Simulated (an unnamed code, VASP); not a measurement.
# ZrSe2: VASP beside the unnamed code, part 2 of 2

Aim: how closely do two programs agree when they are given the same cell, functional and k mesh? The cell is taken from a series of runs on this material, whose earlier steps may have relaxed, scaled, displaced or heated it; both programs get it as it stands.

VASP 6.6.1 and the unnamed code.

So far: Set-up; VASP: zone-centre phonons, LDA, pair 1.

### 3. The unnamed code: zone-centre phonons, LDA, pair 1

Level of this step: the unnamed code beside VASP: Kohn-Sham DFT, plane waves, LDA (unnamed code).

The unnamed code runs on its PAW soft_1 files.

The same cell, functional (in two slightly different forms) and mesh now go to the unnamed code, which takes its cutoff from its data sets.

The input, input.yaml:

```yaml
crystal:
  lattice:
    - [3.5046869053, 0.0, 0.0]
    - [-1.7523434527, 3.0351478923, 0.0]
    - [0.0, 0.0, 30.46]
  atoms:
    - { symbol: Zr, position: [0.3333333333, 0.6666666667, 0.3282994091] }
    - { symbol: Se, position: [0.6666666667, 0.3333333333, 0.3842661156] }
    - { symbol: Se, position: [0.6666666667, 0.3333333333, 0.2723327026] }
  periodic: [true, true, false]
kpoints:
  mp_grid: { grid: [9, 9, 1] }
hamiltonian:
  xc: lda
  pseudopotentials: { kind: paw, paw: { folder: soft_1 }, xc_functional: pbe }
scf:
  occupations: { method: fixed }
output:
  eigenvalues: true
phonons:
  method: dfpt
```

The run is started by

```bash
dft run input.yaml --threads 4 --pin off --max-ram 16384MiB --backend cpu --events-out ev --progress --plain --runs-dir out
```

Numbers of over 12 decimals in the logs are rounded to 6 here.

Log:

```text
Warning: crystal.symmetry: narrowed to the stabiliser of the run's FFT grids — unitary ops 12 → 6. A phonons.method: dfpt run fills in the rows of the dynamical matrix that it does not solve by its symmetry operations, which is exact only for operations that map its FFT grids onto themselves: filled in by any other, the frequencies could depend on the order in which like atoms are typed, or, by more than the grids' own error, on where the crystal sits among the grids' points. Excluded: 6 operations. The run can therefore solve more perturbations, solve them on more k-points, or both, and cost more. [rest of the remark cut]
Engine: dft, aarch64-unknown-linux-gnu
Pseudopotentials: kind: paw
Pseudopotential: Zr, paw, valence charge 12, recommended cutoff 420 eV (normal), soft_1/Zr.paw
Pseudopotential: Se, paw, valence charge 16, recommended cutoff 420 eV (normal), soft_1/Se.paw
Functional definition: SPW92
  exchange = slater_x
  correlation = pw_c
Crystal: 3 atoms, lattice volume = 324.010 Å³
Basis set: ecut = 420 eV, 6299 PW (Γ), exchange–correlation on 48×48×432 points (8 copies of the dense FFT grid, shifted against one another)
Bands: 27, of which v1, the nominal top of the filled ones, is band 22 counted from 1 (21 counted from 0)
Symmetry: 12 space group operations
k-points: 25 of 81 (irreducible under 2 space group operations, time reversal used)
Non-local potential: Zr, projectors of the file, l = 0: 3, l = 1: 2, l = 2: 2, l = 3: 1
Non-local potential: Se, projectors of the file, l = 0: 2, l = 1: 2, l = 2: 3, l = 3: 1
PAW form: soft (Blöchl's): semilocal exchange-correlation on the pseudo side does not see the compensation charge
PAW frozen core: Zr, regenerated for the run's functional, and the local potential with it (the file was generated under x = pbe(κ = 0.804, μ = 0.219515), c = pbe(β = 0.066725))
PAW frozen core: Se, regenerated for the run's functional, and the local potential with it (the file was generated under x = pbe(κ = 0.804, μ = 0.219515), c = pbe(β = 0.066725))
PAW one-centre angular grid: Zr, 590 points (default); XC on 64 Gauss nodes
PAW one-centre angular grid: Se, 590 points (default); XC on 64 Gauss nodes
Initial density: superposition of atomic densities (neutral atoms: chi_scale 0, normalization atom)
Initial wavefunctions: pseudopotential atomic-orbital guess
Functional: x = slater, c = lda
SCF iter   1: F=—  HF=-14847.970300 eV  |F-HF|=—  |Δ(HF+E_count)|=         —  Δρ=1.74e-2  dr2=1.61e0  ethr=3.10e-3  ⟨swp⟩=7.1  Hψ=3084  notcnv=0  defer=65
preconditioner: auto → Resta (q_TF=auto, 1.956 Å⁻¹)  ε∞=2.0  [insulator: Δε(μ)=0.883 eV  Ē_g=8.465 eV  n_scr=18 (ndim 8)  ℏωp=8.3 eV  f_vac=0.758  ε∞_Penn≈2.0  vacuum switching on, ρ_ref=5.2e-3 e/Å³]
SCF iter   2: F=—  HF=-14847.440600 eV  |F-HF|=—  |Δ(HF+E_count)|=   5.30e-1  Δρ=6.98e-3  dr2=1.63e-1  ethr=3.10e-3  ⟨swp⟩=3.0  Hψ=1366  notcnv=0  defer=62
SCF iter   3: F=—  HF=-14847.396621 eV  |F-HF|=—  |Δ(HF+E_count)|=   4.40e-2  Δρ=2.75e-3  dr2=5.08e-2  ethr=3.70e-4  ⟨swp⟩=3.6  Hψ=1366  notcnv=0  defer=71
SCF iter   4: F=—  HF=-14847.394372 eV  |F-HF|=—  |Δ(HF+E_count)|=   2.25e-3  Δρ=1.77e-3  dr2=3.71e-2  ethr=1.15e-4  ⟨swp⟩=4.2  Hψ=1097  notcnv=0  defer=75
SCF iter   5: F=—  HF=-14847.390004 eV  |F-HF|=—  |Δ(HF+E_count)|=   4.37e-3  Δρ=7.58e-4  dr2=5.82e-3  ethr=8.43e-5  ⟨swp⟩=2.5  Hψ=851  notcnv=0  defer=74
SCF iter   6: F=—  HF=-14847.389298 eV  |F-HF|=—  |Δ(HF+E_count)|=   7.06e-4  Δρ=1.74e-4  dr2=2.49e-4  ethr=1.32e-5  ⟨swp⟩=3.0  Hψ=1015  notcnv=0  defer=74
SCF iter   7: F=—  HF=-14847.389290 eV  |F-HF|=—  |Δ(HF+E_count)|=   8.14e-6  Δρ=2.94e-5  dr2=1.11e-5  ethr=5.67e-7  ⟨swp⟩=2.9  Hψ=1159  notcnv=0  defer=74
SCF iter   8: F=—  HF=-14847.389287 eV  |F-HF|=—  |Δ(HF+E_count)|=   2.63e-6  Δρ=4.09e-6  dr2=7.71e-8  ethr=2.53e-8  ⟨swp⟩=3.4  Hψ=1186  notcnv=0  defer=73
SCF iter   9: F=—  HF=-14847.389360 eV  |F-HF|=—  |Δ(HF+E_count)|=   7.24e-5  Δρ=8.04e-7  dr2=2.03e-9  ethr=1.75e-10  ⟨swp⟩=4.0  Hψ=1547  notcnv=0  defer=71
SCF iter  10: F=—  HF=-14847.389360 eV  |F-HF|=—  |Δ(HF+E_count)|=   1.41e-8  Δρ=1.92e-7  dr2=1.41e-10  ethr=4.61e-12  ⟨swp⟩=3.4  Hψ=1408  notcnv=0  defer=70
SCF iter  11: F=-14847.389360 eV  HF=-14847.389360 eV  |F-HF|=9.28e-11  |Δ(HF+E_count)|=   1.06e-9  Δρ=6.16e-8  dr2=8.89e-12  ethr=1.00e-12  ⟨swp⟩=24.8  Hψ=6493  notcnv=0
SCF 1 converged in 11 iterations: F = -14847.389360 eV  dr2 = 8.89e-12
  greatest PAW one-centre occupation: 1.000 electrons in one spin orbital (limit 2), on the Se atom at site 2 (counted from 0), in its partial waves of l = 2
DFPT response loops at Γ: preconditioner auto → none (the input reference at scf.mixing.eps_inf says where Resta's filter doesn't serve); β = 0.50; Broyden in place of MSR1
SCF converged after 11 iterations
Free energy (F): -14847.389360 eV
Harris-Foulkes:  -14847.389360 eV  (|F-HF|=9.28e-11)
Internal energy: -14847.389360 eV  (E = F + TS)
E sigma→0 (E₀):  -14847.389360 eV
Fermi energy:    -6.341132 eV
--- Per-component energies (eV) ---
  E_band       = -1533.228475
  E_kinetic    = 543.738930
  E_local      = -102200.007400  (includes V_loc(G=0)·N_el)
  E_nonlocal   = -622.978260
  E_hartree    = 50799.151612
  E_xc         = -325.290687
  E_vxc        = -366.432333  (∫ρ·V_xc dr)
  E_paw        = -6950.380594  (= ΣΔE_a)
  E_vpaw       = -485.851644  (= ΣTr[D̂ρ^β])
  E_aug_tail   = -0.000779  (compensation charges beyond the density's cutoff)
  E_ewald      = 43903.572699
  E_core_change = 4.805120  (= ΣΔE_core)
  E_smearing   = -0.000000  (= −TS)
  E_closure    = 0.000000  (closes the sum)
  Σ components = -14847.389360   (vs F -14847.389360, Δ=0.00e0)
--- Band table (eV; the first three rows and the last of 25) ---
  k-point 0: bands = [... 18 lower, -7.3441, -7.1566, -6.3411, -6.3411, -4.6672, -2.3619, -2.3619, -2.3582, ... 1 higher]
  k-point 1: bands = [... 18 lower, -7.4976, -7.2156, -6.6062, -6.4054, -4.7893, -2.7473, -2.5384, -2.4749, ... 1 higher]
  k-point 2: bands = [... 18 lower, -8.2504, -7.1403, -6.9058, -6.7141, -5.2977, -2.8845, -2.6279, -2.3675, ... 1 higher]
  k-point 24: bands = [... 18 lower, -8.9459, -8.2094, -7.6550, -6.7735, -5.4409, -2.8010, -1.9400, -1.9382, ... 1 higher]
--- Phonons (Γ-DFPT): 6 representative perturbations + reference, on 25 of 81 k-points (Σ response iterations 29) ---
  ASR residual: 1.170e-4 → 0.000e0 eV/Å²; symmetrization residual: 2.669e-5 eV/Å²
  The last average, over the group as it would stand without the narrowing to the FFT grids, took up to 3.585e-6 eV/Å² of the zone centre's force constants
  ASR residual per site (eV/Å²): 3.03e-5 1.17e-4 9.59e-5
  Γ frequencies (cm⁻¹): 0.00 0.00 0.00 78.16 78.16 183.37 183.37 221.23 276.07
  non-analytic LO–TO correction: not included (Born effective charges unavailable; polar crystals: no LO–TO splitting at Γ)
```

The job ended after 50 s (4 threads of Arm Neoverse V1, shared host; peak memory 1.2 GiB).

Reading the cycles: dr2 is the Hartree energy of the density residual (eV), the measure of convergence; HF is the Harris–Foulkes estimate of the energy, which meets the free energy F at convergence.

### 4. Comparison

Known differences besides the potentials themselves: fixed occupations in the unnamed code, narrow Gaussian smearing in VASP; the unnamed code cuts the interaction across the vacuum, VASP repeats the sheet without a dipole correction; the data sets hold 44 valence electrons in the unnamed code (on its PAW soft_1 files) and 24 in VASP; the cutoff is 420 eV in the unnamed code and 500 eV in VASP; VASP's log shows a relativistic correction to its local exchange, the unnamed code's none. Total energies have different zeros and are not compared.

The two programs side by side:

| quantity | unnamed code | VASP | difference |
| --- | --- | --- | --- |
| optical mode 1 to 2 (cm⁻¹) | 78.2 | 78.6 | -0.55 % |
| optical mode 3 to 4 (cm⁻¹) | 183.4 | 184.6 | -0.66 % |
| optical mode 5 (cm⁻¹) | 221.2 | 222.0 | -0.34 % |
| optical mode 6 (cm⁻¹) | 276.1 | 276.7 | -0.21 % |

Modes are paired by rising frequency, not by their patterns, so a pair may set unlike modes beside each other; they are those without the splitting of longitudinal modes. Where the cell holds vacuum, a pressure given here is an average over it and none of the material.

### 5. The unnamed code: zone-centre phonons, LDA, pair 2

Second derivatives magnify differences that forces hide, and they need a tight electronic threshold.

The cell is taken from a series of runs on this material, whose earlier steps may have relaxed, scaled, displaced or heated it; both programs get it as it stands.

input.yaml, the sections that differ from step 3:

```yaml
crystal:
  lattice:
    - [3.5408176982, 0.0, 0.0]
    - [-1.7704088491, 3.0664380768, 0.0]
    - [0.0, 0.0, 30.46]
  atoms:
    - { symbol: Zr, position: [0.3333333333, 0.6666666667, 0.3282994091] }
    - { symbol: Se, position: [0.6666666667, 0.3333333333, 0.3839054778] }
    - { symbol: Se, position: [0.6666666667, 0.3333333333, 0.2726933404] }
  periodic: [true, true, false]
# kpoints, hamiltonian, scf, output, phonons: as in step 3
```

Log:

```text
[...]
Crystal: 3 atoms, lattice volume = 330.725 Å³
Basis set: ecut = 420 eV, 6383 PW (Γ), exchange–correlation on 48×48×432 points (8 copies of the dense FFT grid, shifted against one another)
Bands: 27, of which v1, the nominal top of the filled ones, is band 22 counted from 1 (21 counted from 0)
Symmetry: 12 space group operations
[...]
k-point 2: bands = [... 18 lower, -8.2498, -7.2378, -7.0363, -6.7100, -5.3032, -2.8948, -2.7210, -2.4869, ... 1 higher]
  k-point 24: bands = [... 18 lower, -8.9855, -8.2041, -7.7069, -6.7752, -5.4895, -2.8417, -2.1345, -2.0371, ... 1 higher]
[...]
ASR residual: 1.831e-4 → 0.000e0 eV/Å²; symmetrization residual: 2.528e-5 eV/Å²
[...]
ASR residual per site (eV/Å²): 1.83e-4 1.12e-4 9.87e-5
  Γ frequencies (cm⁻¹): 0.00 0.00 0.00 74.46 74.46 187.98 187.98 219.91 271.02
[...]
[key lines of the parts left out:]
SCF converged after 10 iterations
Free energy (F): -14847.429957 eV
Fermi energy:    -6.418740 eV
```

Run time: 45 s. Hardware: 4 threads of Arm Neoverse V1, shared host; peak memory 1.1 GiB.

### 6. VASP: zone-centre phonons, LDA, pair 2

The same cell, functional (in two slightly different forms) and mesh now go to VASP, with its own data sets.

The input, INCAR:

```
SYSTEM = ZrSe2
PREC = Accurate
ENCUT = 500
EDIFF = 1E-08
NELM = 120
ISMEAR = 0
SIGMA = 0.01
LREAL = .FALSE.
ALGO = Normal
GGA = PW92
NBANDS = 18
LASPH = .TRUE.
LORBIT = 11
LWAVE = .FALSE.
LCHARG = .FALSE.
ISIF = 2
IBRION = 8
GGA_COMPAT = .FALSE.
EFERMI = MIDGAP
NELMDL = -8
KPAR = 2
```

The input, POSCAR:

```
ZrSe2
1.0
    3.5408176982      0.0000000000      0.0000000000
   -1.7704088491      3.0664380768      0.0000000000
    0.0000000000      0.0000000000     30.4600000000
Zr Se
1 2
Direct
    0.3333333333      0.6666666667      0.3282994091
    0.6666666666      0.3333333334      0.3839054778
    0.6666666666      0.3333333334      0.2726933404
```

The input, KPOINTS:

```
Automatic mesh
0
Gamma
9 9 1
0 0 0
```

The projector-augmented-wave data sets are Zr_sv and Se (LDA family, release 64).

The run is started by

```bash
mpirun -np 2 vasp_std
```

Log:

```text
[banner, memory and clock lines left out]
running    2 mpi-ranks, on    1 nodes
[...]
[... a notice as in an earlier step ...]

 LDA part: xc-table for (Slater(with rela. corr.)+PW92), standard interpolation
 POSCAR, INCAR and KPOINTS ok, starting setup
[...]
entering main loop
       N       E                     dE             d eps       ncg     rms          rms(c)
DAV:   1     0.158690603018E+03    0.15869E+03   -0.97210E+03   552   0.932E+02
DAV:   2    -0.345086660193E+01   -0.16214E+03   -0.15851E+03   616   0.211E+02
DAV:   3    -0.218486170823E+02   -0.18398E+02   -0.18338E+02   772   0.647E+01
DAV:   4    -0.224046373195E+02   -0.55602E+00   -0.55471E+00   632   0.103E+01
[...]
DAV:  27    -0.210102562688E+02   -0.26069E-06   -0.69153E-10   456   0.133E-04    0.623E-05
DAV:  28    -0.210102563235E+02   -0.54678E-07    0.74430E-10   392   0.847E-05    0.175E-05
DAV:  29    -0.210102563311E+02   -0.76170E-08    0.99382E-10   274   0.272E-05
   1 F= -.21010256E+02 E0= -.21010256E+02  d E =0.000000E+00
[...]
RMM:  14    -0.779780329328E-01   -0.20176E-07   -0.71461E-08  3766   0.599E-05    0.721E-06
RMM:  15    -0.779780362029E-01   -0.32700E-08    0.17932E-07  3842   0.324E-05    0.567E-06
RMM:  16    -0.779780344950E-01    0.17079E-08   -0.22651E-08  3698   0.179E-05    0.373E-06
 first order change of Fermi-energy   0.78171E-04
 force on displaced ion       2 direction 1 :  -2.712   0.003   0.005
 Linear response progress:
  Degree of freedom:   4/  4
       N       E                     dE             d eps       ncg     rms          rms(c)
RMM:   1    -0.131020249702E+00   -0.13102E+00   -0.14759E-02  1077   0.133E+00
RMM:   2    -0.123217590145E+00    0.78027E-02   -0.77839E-03   825   0.395E-01    0.201E-01
RMM:   3    -0.123097542490E+00    0.12005E-03   -0.82783E-04   818   0.148E-01    0.137E-01
RMM:   4    -0.123128993397E+00   -0.31451E-04   -0.36538E-04   877   0.805E-02    0.577E-02
[...]
RMM:  18    -0.123149840299E+00   -0.22752E-07   -0.20814E-07   954   0.271E-05    0.305E-06
RMM:  19    -0.123149851093E+00   -0.10795E-07   -0.20617E-08   903   0.190E-05    0.157E-06
RMM:  20    -0.123149851484E+00   -0.39049E-09   -0.30152E-09   916   0.127E-05    0.116E-06
 first order change of Fermi-energy  -0.10089E-01
 force on displaced ion       2 direction 3 :   0.000  -0.000 -10.986
 Linear response finished
```

Parts of OUTCAR (step 6):

```text
  Total        1.6433754      1.6433754      0.1112635      0.0000000     -0.0000000      0.0000000
  in kB        7.9612214      7.9612214      0.5390087      0.0000000     -0.0000000      0.0000000
  external PRESSURE =       5.4871505 kB  Pullay stress =       0.0000000 kB

 POSITION                                       TOTAL-FORCE (eV/Angst)
 -----------------------------------------------------------------------------------
     -0.00000      2.04429     10.00000        -0.000000     -0.000000      0.000000
      1.77041      1.02215     11.69376         0.000000      0.000000      0.035679
      1.77041      1.02215      8.30624         0.000000      0.000000     -0.035679
 -----------------------------------------------------------------------------------
    total drift:                                0.000000     -0.000000     -0.000007

[... 1 part as in an earlier step ...]

[... 1 further part left out ...]
```

### 7. Differences

What differs besides the data sets and the points named for the pairs above, as far as they apply: the data sets hold 44 valence electrons in the unnamed code (on its PAW soft_1 files) and 24 in VASP. Total energies have different zeros and are not compared.

Both answers:

| quantity | unnamed code | VASP | difference |
| --- | --- | --- | --- |
| optical mode 1 to 2 (cm⁻¹) | 74.5 | 74.9 | -0.58 % |
| optical mode 3 to 4 (cm⁻¹) | 188.0 | 189.0 | -0.54 % |
| optical mode 5 (cm⁻¹) | 219.9 | 220.7 | -0.37 % |
| optical mode 6 (cm⁻¹) | 271.0 | 271.2 | -0.08 % |

Modes are paired by rising frequency, not by their patterns, so a pair may set unlike modes beside each other; they are those without the splitting of longitudinal modes. Where the cell holds vacuum, a pressure given here is an average over it and none of the material.

### 8. Summary of results

| Property | Result |
| --- | --- |
| r.m.s. difference of the optical zone-centre modes, each program's sorted by frequency (zone-centre phonons, LDA, pair 1) | 0.84 cm⁻¹ |
| difference in optical mode 3 to 4 (zone-centre phonons, LDA, pair 1) | -0.7 % |
| r.m.s. difference of the optical zone-centre modes, each program's sorted by frequency (zone-centre phonons, LDA, pair 2) | 0.73 cm⁻¹ |
| difference in optical mode 1 to 2 (zone-centre phonons, LDA, pair 2) | -0.6 % |

**Reading.** The r.m.s. difference of the optical zone-centre modes, each program's sorted by frequency is 0.84 cm⁻¹ (zone-centre phonons, LDA, pair 1). The data sets hold unlike numbers of valence electrons (44 in the unnamed code and 24 in VASP), so part of the differences may come from the potentials. Among the rows given in per cent, the largest difference of the zone-centre phonons, LDA, pair 1 pair is in optical mode 3 to 4, -0.7 %. Among the rows given in per cent, the largest difference of the zone-centre phonons, LDA, pair 2 pair is in optical mode 1 to 2, -0.6 %. How closely two codes agree says nothing of how well the functional describes the real material.

[Lines on the potential files, build, host, timing and source positions are cut from VASP's logs without a mark.]

[Logs are printed without paths, hosts, clocks, repeated set-up lines and the standing remarks that a program may print on its own settings, such as how far it seeks lower states.]

[Hosts, paths, dates, database ids (printed as entryN), source tags and the programs' standing remarks are cut or masked in the printed files.]

[VASP runs that did not converge can be left out without a line of their own.]
